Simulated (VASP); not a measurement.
Method: PBE GGA, VASP's PBE PAW potentials (set 64) (plane waves; VASP).

Input for VASP

File KPOINTS:
```
Automatic
0
G
  1 1 1
0 0 0
```

### POSCAR
```
Zr
1
    3.2300000000    -5.5945240000     0.0000000000
    3.2300000000     5.5945240000     0.0000000000
    0.0000000000     0.0000000000    10.3000000000
Zr
16
Direct
  0.1666660000   0.3333340000   0.1250000000
  0.1666660000   0.3333340000   0.6250000000
  0.1666660000   0.8333340000   0.1250000000
  0.1666660000   0.8333340000   0.6250000000
  0.6666660000   0.3333340000   0.1250000000
  0.6666660000   0.3333340000   0.6250000000
  0.6666660000   0.8333340000   0.1250000000
  0.6666660000   0.8333340000   0.6250000000
  0.3333340000   0.1666660000   0.3750000000
  0.3333340000   0.1666660000   0.8750000000
  0.3333340000   0.6666660000   0.3750000000
  0.3333340000   0.6666660000   0.8750000000
  0.8333340000   0.1666660000   0.3750000000
  0.8333340000   0.1666660000   0.8750000000
  0.8333340000   0.6666660000   0.3750000000
  0.8333340000   0.6666660000   0.8750000000
```

INCAR:
```
SYSTEM  =  Zr
PREC  =  Normal; ENCUT  =  300; LREAL  =  Auto
ISYM  =  0
EDIFF  =  1E-5; NELM  =  100; NELMIN  =  4
ALGO  =  Fast
ISMEAR  =  -1; SIGMA  =  0.0431
GGA  =  PE
RANDOM_SEED  =  202891 0 0
IBRION  =  0; NSW  =  50; ISIF  =  2
POTIM  =  2; TEBEG  =  500; TEEND  =  500
MDALGO  =  2; SMASS  =  -3
LWAVE  =  .False.; LCHARG  =  .False.
```

POTCAR, in this order: Zr_sv (PBE.64 set). Program: vasp_gam.

The resulting files:

### OUTCAR
```
 ion  position               nearest neighbor table
   1  0.167  0.333  0.125-  11 3.18  12 3.18  13 3.18  14 3.18   9 3.18  10 3.18   3 3.23   5 3.23
                             3 3.23   5 3.23   7 3.23   7 3.23
   2  0.167  0.333  0.625-  11 3.18  12 3.18  13 3.18  14 3.18   9 3.18  10 3.18   4 3.23   6 3.23
                             4 3.23   6 3.23   8 3.23   8 3.23
   3  0.167  0.833  0.125-   9 3.18  10 3.18  15 3.18  16 3.18  11 3.18  12 3.18   1 3.23   7 3.23
                             1 3.23   7 3.23   5 3.23   5 3.23
   4  0.167  0.833  0.625-   9 3.18  10 3.18  15 3.18  16 3.18  11 3.18  12 3.18   2 3.23   8 3.23
                             2 3.23   8 3.23   6 3.23   6 3.23
   5  0.667  0.333  0.125-   9 3.18  10 3.18  15 3.18  16 3.18  13 3.18  14 3.18   1 3.23   7 3.23
                             7 3.23   1 3.23   3 3.23   3 3.23
   6  0.667  0.333  0.625-   9 3.18  10 3.18  15 3.18  16 3.18  13 3.18  14 3.18   2 3.23   8 3.23
                             8 3.23   2 3.23   4 3.23   4 3.23
   7  0.667  0.833  0.125-  11 3.18  12 3.18  13 3.18  14 3.18  15 3.18  16 3.18   3 3.23   5 3.23
                             5 3.23   3 3.23   1 3.23   1 3.23
   8  0.667  0.833  0.625-  11 3.18  12 3.18  13 3.18  14 3.18  15 3.18  16 3.18   4 3.23   6 3.23
                             6 3.23   4 3.23   2 3.23   2 3.23
   9  0.333  0.167  0.375-   3 3.18   4 3.18   5 3.18   6 3.18   1 3.18   2 3.18  11 3.23  13 3.23
                            11 3.23  13 3.23  15 3.23  15 3.23
  10  0.333  0.167  0.875-   3 3.18   4 3.18   5 3.18   6 3.18   1 3.18   2 3.18  12 3.23  14 3.23
                            12 3.23  14 3.23  16 3.23  16 3.23
  11  0.333  0.667  0.375-   1 3.18   2 3.18   7 3.18   8 3.18   3 3.18   4 3.18   9 3.23  15 3.23
                             9 3.23  15 3.23  13 3.23  13 3.23
  12  0.333  0.667  0.875-   1 3.18   2 3.18   7 3.18   8 3.18   3 3.18   4 3.18  10 3.23  16 3.23
                            10 3.23  16 3.23  14 3.23  14 3.23
  13  0.833  0.167  0.375-   1 3.18   2 3.18   7 3.18   8 3.18   5 3.18   6 3.18   9 3.23  15 3.23
                            15 3.23   9 3.23  11 3.23  11 3.23
  14  0.833  0.167  0.875-   1 3.18   2 3.18   7 3.18   8 3.18   5 3.18   6 3.18  10 3.23  16 3.23
                            16 3.23  10 3.23  12 3.23  12 3.23
  15  0.833  0.667  0.375-   3 3.18   4 3.18   5 3.18   6 3.18   7 3.18   8 3.18  11 3.23  13 3.23
                            13 3.23  11 3.23   9 3.23   9 3.23
  16  0.833  0.667  0.875-   3 3.18   4 3.18   5 3.18   6 3.18   7 3.18   8 3.18  12 3.23  14 3.23
                            14 3.23  12 3.23  10 3.23  10 3.23
 Subroutine IBZKPT returns following result:
 Found      1 irreducible k-points:

 Following reciprocal coordinates:
            Coordinates               Weight
  0.000000  0.000000  0.000000      1.000000
   k-points           NKPTS =      1   k-points in BZ     NKDIM =      1   number of bands    NBANDS=    115
...
```

**OSZICAR**
```
...
RMM:   6    -0.144989931901E+03   -0.11634E-04   -0.12460E-04   247   0.212E-02    0.378E-03
RMM:   7    -0.144989937116E+03   -0.52147E-05   -0.66187E-05   194   0.160E-02
     40 T=   373. E= -.14426735E+03 F= -.14498994E+03 E0= -.14494626E+03  EK= 0.72259E+00 SP= 0.00E+00 SK= 0.00E+00
       N       E                     dE             d eps       ncg     rms          rms(c)
DAV:   1    -0.145013591303E+03   -0.23659E-01   -0.28751E-02   334   0.384E+00    0.306E-02
RMM:   2    -0.145014495843E+03   -0.90454E-03   -0.91034E-03   303   0.255E-01    0.106E-02
RMM:   3    -0.145014564880E+03   -0.69037E-04   -0.93820E-04   352   0.764E-02    0.708E-03
RMM:   4    -0.145014597194E+03   -0.32314E-04   -0.33822E-04   359   0.403E-02    0.551E-03
RMM:   5    -0.145014619525E+03   -0.22331E-04   -0.20640E-04   286   0.296E-02    0.407E-03
RMM:   6    -0.145014632942E+03   -0.13417E-04   -0.14307E-04   261   0.235E-02    0.321E-03
RMM:   7    -0.145014637959E+03   -0.50176E-05   -0.64735E-05   213   0.173E-02
     41 T=   385. E= -.14426728E+03 F= -.14501464E+03 E0= -.14497177E+03  EK= 0.74736E+00 SP= 0.00E+00 SK= 0.00E+00
       N       E                     dE             d eps       ncg     rms          rms(c)
DAV:   1    -0.145035065643E+03   -0.20433E-01   -0.11984E-02   292   0.389E+00    0.187E-02
RMM:   2    -0.145035841215E+03   -0.77557E-03   -0.78115E-03   303   0.224E-01    0.115E-02
RMM:   3    -0.145035895110E+03   -0.53895E-04   -0.73181E-04   343   0.669E-02    0.801E-03
RMM:   4    -0.145035922016E+03   -0.26906E-04   -0.28448E-04   352   0.347E-02    0.713E-03
RMM:   5    -0.145035939456E+03   -0.17439E-04   -0.17148E-04   265   0.254E-02    0.601E-03
RMM:   6    -0.145035948279E+03   -0.88229E-05   -0.10357E-04   249   0.198E-02    0.555E-03
RMM:   7    -0.145035952809E+03   -0.45299E-05   -0.54970E-05   205   0.150E-02
     42 T=   397. E= -.14426717E+03 F= -.14503595E+03 E0= -.14499374E+03  EK= 0.76878E+00 SP= 0.00E+00 SK= 0.00E+00
       N       E                     dE             d eps       ncg     rms          rms(c)
DAV:   1    -0.145052304015E+03   -0.16356E-01   -0.23657E-02   329   0.395E+00    0.187E-02
RMM:   2    -0.145053353982E+03   -0.10500E-02   -0.10569E-02   304   0.260E-01    0.150E-02
RMM:   3    -0.145053421215E+03   -0.67233E-04   -0.91578E-04   342   0.761E-02    0.116E-02
RMM:   4    -0.145053450408E+03   -0.29193E-04   -0.31376E-04   367   0.380E-02    0.101E-02
RMM:   5    -0.145053471309E+03   -0.20901E-04   -0.19994E-04   267   0.278E-02    0.739E-03
RMM:   6    -0.145053481133E+03   -0.98238E-05   -0.11640E-04   254   0.216E-02    0.427E-03
RMM:   7    -0.145053487690E+03   -0.65574E-05   -0.78024E-05   213   0.162E-02
     43 T=   406. E= -.14426707E+03 F= -.14505349E+03 E0= -.14501177E+03  EK= 0.78642E+00 SP= 0.00E+00 SK= 0.00E+00
       N       E                     dE             d eps       ncg     rms          rms(c)
DAV:   1    -0.145065929470E+03   -0.12448E-01   -0.32483E-02   324   0.400E+00    0.346E-02
RMM:   2    -0.145066805820E+03   -0.87635E-03   -0.88490E-03   302   0.252E-01    0.110E-02
RMM:   3    -0.145066867001E+03   -0.61181E-04   -0.87210E-04   364   0.758E-02    0.729E-03
RMM:   4    -0.145066903719E+03   -0.36718E-04   -0.38350E-04   342   0.414E-02    0.502E-03
RMM:   5    -0.145066925867E+03   -0.22148E-04   -0.21079E-04   288   0.311E-02    0.368E-03
RMM:   6    -0.145066943303E+03   -0.17437E-04   -0.17586E-04   247   0.244E-02    0.279E-03
RMM:   7    -0.145066947996E+03   -0.46922E-05   -0.72262E-05   224   0.184E-02
     44 T=   413. E= -.14426693E+03 F= -.14506695E+03 E0= -.14502559E+03  EK= 0.80001E+00 SP= 0.00E+00 SK= 0.00E+00
       N       E                     dE             d eps       ncg     rms          rms(c)
DAV:   1    -0.145075265731E+03   -0.83224E-02   -0.19925E-02   329   0.401E+00    0.196E-02
RMM:   2    -0.145076006677E+03   -0.74095E-03   -0.74541E-03   302   0.229E-01    0.111E-02
RMM:   3    -0.145076068142E+03   -0.61465E-04   -0.81702E-04   346   0.692E-02    0.878E-03
RMM:   4    -0.145076098441E+03   -0.30299E-04   -0.31931E-04   351   0.370E-02    0.784E-03
RMM:   5    -0.145076116683E+03   -0.18242E-04   -0.17604E-04   273   0.271E-02    0.677E-03
RMM:   6    -0.145076129158E+03   -0.12475E-04   -0.13198E-04   234   0.214E-02    0.624E-03
RMM:   7    -0.145076133465E+03   -0.43071E-05   -0.61853E-05   206   0.162E-02
     45 T=   417. E= -.14426681E+03 F= -.14507613E+03 E0= -.14503499E+03  EK= 0.80932E+00 SP= 0.00E+00 SK= 0.00E+00
       N       E                     dE             d eps       ncg     rms          rms(c)
DAV:   1    -0.145079776993E+03   -0.36478E-02   -0.78914E-03   345   0.403E+00    0.183E-02
RMM:   2    -0.145080820803E+03   -0.10438E-02   -0.10527E-02   298   0.223E-01    0.184E-02
RMM:   3    -0.145080871548E+03   -0.50745E-04   -0.68725E-04   324   0.635E-02    0.125E-02
RMM:   4    -0.145080891777E+03   -0.20229E-04   -0.22500E-04   341   0.309E-02    0.945E-03
RMM:   5    -0.145080905336E+03   -0.13559E-04   -0.13864E-04   260   0.225E-02    0.595E-03
RMM:   6    -0.145080912724E+03   -0.73880E-05   -0.88624E-05   222   0.176E-02
     46 T=   420. E= -.14426670E+03 F= -.14508091E+03 E0= -.14503989E+03  EK= 0.81422E+00 SP= 0.00E+00 SK= 0.00E+00
       N       E                     dE             d eps       ncg     rms          rms(c)
DAV:   1    -0.145080234646E+03    0.67069E-03   -0.21762E-02   326   0.404E+00    0.367E-02
RMM:   2    -0.145081149815E+03   -0.91517E-03   -0.92339E-03   300   0.248E-01    0.126E-02
RMM:   3    -0.145081218209E+03   -0.68394E-04   -0.93920E-04   360   0.751E-02    0.804E-03
RMM:   4    -0.145081251310E+03   -0.33101E-04   -0.35740E-04   354   0.399E-02    0.543E-03
RMM:   5    -0.145081275710E+03   -0.24400E-04   -0.23211E-04   276   0.300E-02    0.378E-03
RMM:   6    -0.145081287811E+03   -0.12101E-04   -0.13686E-04   257   0.232E-02    0.270E-03
RMM:   7    -0.145081293107E+03   -0.52963E-05   -0.65329E-05   239   0.173E-02
     47 T=   420. E= -.14426657E+03 F= -.14508129E+03 E0= -.14504027E+03  EK= 0.81472E+00 SP= 0.00E+00 SK= 0.00E+00
       N       E                     dE             d eps       ncg     rms          rms(c)
DAV:   1    -0.145076457261E+03    0.48305E-02   -0.20079E-02   305   0.403E+00    0.194E-02
RMM:   2    -0.145077239903E+03   -0.78264E-03   -0.78805E-03   299   0.230E-01    0.118E-02
RMM:   3    -0.145077300483E+03   -0.60581E-04   -0.83251E-04   358   0.699E-02    0.862E-03
RMM:   4    -0.145077330090E+03   -0.29606E-04   -0.31122E-04   346   0.367E-02    0.764E-03
RMM:   5    -0.145077348835E+03   -0.18745E-04   -0.18037E-04   274   0.273E-02    0.621E-03
RMM:   6    -0.145077361657E+03   -0.12822E-04   -0.13710E-04   238   0.215E-02    0.532E-03
RMM:   7    -0.145077365330E+03   -0.36727E-05   -0.56554E-05   217   0.163E-02
     48 T=   418. E= -.14426645E+03 F= -.14507737E+03 E0= -.14503624E+03  EK= 0.81092E+00 SP= 0.00E+00 SK= 0.00E+00
       N       E                     dE             d eps       ncg     rms          rms(c)
DAV:   1    -0.145068126253E+03    0.92354E-02   -0.94845E-03   294   0.403E+00    0.177E-02
RMM:   2    -0.145069161846E+03   -0.10356E-02   -0.10454E-02   295   0.229E-01    0.151E-02
RMM:   3    -0.145069216897E+03   -0.55052E-04   -0.73518E-04   329   0.662E-02    0.100E-02
RMM:   4    -0.145069240939E+03   -0.24042E-04   -0.25954E-04   352   0.325E-02    0.878E-03
RMM:   5    -0.145069257978E+03   -0.17038E-04   -0.17029E-04   248   0.235E-02    0.684E-03
RMM:   6    -0.145069265218E+03   -0.72401E-05   -0.96635E-05   237   0.183E-02
     49 T=   414. E= -.14426631E+03 F= -.14506927E+03 E0= -.14502795E+03  EK= 0.80296E+00 SP= 0.00E+00 SK= 0.00E+00
       N       E                     dE             d eps       ncg     rms          rms(c)
DAV:   1    -0.145056414295E+03    0.12844E-01   -0.23829E-02   340   0.399E+00    0.212E-02
RMM:   2    -0.145057160198E+03   -0.74590E-03   -0.75247E-03   299   0.214E-01    0.108E-02
RMM:   3    -0.145057212346E+03   -0.52148E-04   -0.67819E-04   333   0.633E-02    0.678E-03
RMM:   4    -0.145057234078E+03   -0.21732E-04   -0.23060E-04   342   0.320E-02    0.570E-03
RMM:   5    -0.145057249655E+03   -0.15576E-04   -0.15421E-04   257   0.233E-02    0.445E-03
RMM:   6    -0.145057256209E+03   -0.65543E-05   -0.80065E-05   231   0.179E-02
     50 T=   408. E= -.14426614E+03 F= -.14505726E+03 E0= -.14501568E+03  EK= 0.79112E+00 SP= 0.00E+00 SK= 0.00E+00
```

**OUTCAR**
```
------------------------ aborting loop because EDIFF is reached ----------------------------------------
  FORCE on cell =-STRESS in cart. coord.  units (eV):
  Direction    XX          YY          ZZ          XY          YZ          ZX
  --------------------------------------------------------------------------------------
  Total      -42.3100451    -49.8414953     26.3093200      6.9824083      0.1362820      0.3248078
  in kB     -182.1047133   -214.5204809    113.2367304     30.0526613      0.5865649      1.3979901
  external PRESSURE =     -94.4628213 kB  Pullay stress =       0.0000000 kB
  kinetic pressure (ideal gas correction) =      2.29 kB
  total pressure  =    -92.17 kB
  Total+kin.  -180.424    -210.793     114.701      29.418       0.949       1.061
  volume of cell :      372.25
      direct lattice vectors                 reciprocal lattice vectors
     3.230000000 -5.594524000  0.000000000     0.154798762 -0.089373108  0.000000000
     3.230000000  5.594524000  0.000000000     0.154798762  0.089373108  0.000000000
     0.000000000  0.000000000 10.300000000     0.000000000  0.000000000  0.097087379
 POSITION                                       TOTAL-FORCE (eV/Angst)
 -----------------------------------------------------------------------------------
      1.77156      0.65589      1.28268        -0.007595      0.725080     -0.039033
      1.55411      0.96932      6.44301        -0.163478      0.197018      0.145230
      3.23549      3.73178      1.26959         0.101015     -0.410343      0.085670
      3.04842      3.91791      6.47101         0.350364     -0.217951     -0.204152
      3.38648     -2.09232      1.28645        -0.255670      0.140392     -0.001336
      3.18533     -1.82681      6.42577        -0.456991      0.297392      0.341851
      4.90010      0.94014      1.26220        -0.167200     -0.322351      0.109334
      4.71738      1.17657      6.44233        -0.111229     -0.539111      0.083017
      1.67340     -0.91128      3.83879        -0.216134      0.184386     -0.021211
      1.67168     -1.18877      9.08907         0.014629      0.586213     -0.756743
      3.17651      2.08289      3.81947         0.307318     -0.619107     -0.020627
      3.19323      1.86382      9.06153         0.213352     -0.359077     -0.138530
      3.31354     -3.74427      3.84439        -0.281646      0.596482     -0.229698
      3.31770     -3.91920      9.02024        -0.224662      0.378331      0.229362
      4.76924     -0.74428      3.79311         0.477582     -0.245821      0.375291
      4.76582     -0.91139      9.05034         0.421199     -0.390981      0.036108
 -----------------------------------------------------------------------------------
    total drift:                                0.000855      0.000551     -0.005466
  FREE ENERGIE OF THE ION-ELECTRON SYSTEM (eV)
  ---------------------------------------------------
  free  energy   TOTEN  =      -145.0572562091 eV

  energy  without entropy=     -144.9740975190  energy(sigma->0) =     -145.01567686
  ENERGY OF THE ELECTRON-ION-THERMOSTAT SYSTEM (eV)
  ---------------------------------------------------
% ion-electron   TOTEN  =      -145.057256  see above
  kinetic energy EKIN   =         0.791119
  kin. lattice  EKIN_LAT=         0.000000  (temperature  408.02 K)
  nose potential ES     =         0.000000
  nose kinetic   EPS    =         0.000000
  ---------------------------------------------------
  total energy   ETOTAL =      -144.266137 eV
```
(Selected blocks of OUTCAR.)

File CONTCAR:
```
Zr
   1.00000000000000
     3.2300000000000000   -5.5945239999999998    0.0000000000000000
     3.2300000000000000    5.5945239999999998    0.0000000000000000
     0.0000000000000000    0.0000000000000000   10.3000000000000007
  Zr
    16
Direct
     0.2156166167779300    0.3328537787858784    0.1245319916689303
     0.1539429905515044    0.3272051338462659    0.6255351032970737
     0.1673296233906623    0.8343709944622356    0.1232609893244944
     0.1217353336564235    0.8220467372762735    0.6282535924569502
     0.7112200454457920    0.3372250875183399    0.1248980330686684
     0.6563536761756971    0.3298176008331398    0.6238613921118781
     0.6745068224656177    0.8425525141039693    0.1225440722271776
     0.6250909199512837    0.8353987123198336    0.6254692832144633
     0.3404842845957186    0.1775956728180620    0.3726981302185726
     0.3650182567006733    0.1525308969680967    0.8824335872339821
     0.3055657419177129    0.6778750791467558    0.3708228145415698
     0.3277330388940412    0.6608843750349028    0.8797599918590664
     0.8475678149765458    0.1782944574134557    0.3732419068209671
     0.8638474606678400    0.1633049806034964    0.8757515076399566
     0.8047909339114976    0.6717544283480448    0.3682633615249654
     0.8191964399210594    0.6562895505212494    0.8786742427912846
```

Γ alone is far too coarse a k-mesh for a 16-atom cell of a metal: the large, uneven stress (-182, -215 and 113 kB along x, y and z) is mostly an artefact of it, and the energies and forces aren't converged either. The run shows how such a calculation proceeds, not the properties of hcp Zr. At this cut-off the stress also carries a Pulay error, which pulls relaxed volumes low. With SMASS = -3 no thermostat acts, so 500 K is only the starting temperature.

The cell is a supercell, built from Zr (hcp). Its lattice is the typed one, not relaxed at this level.
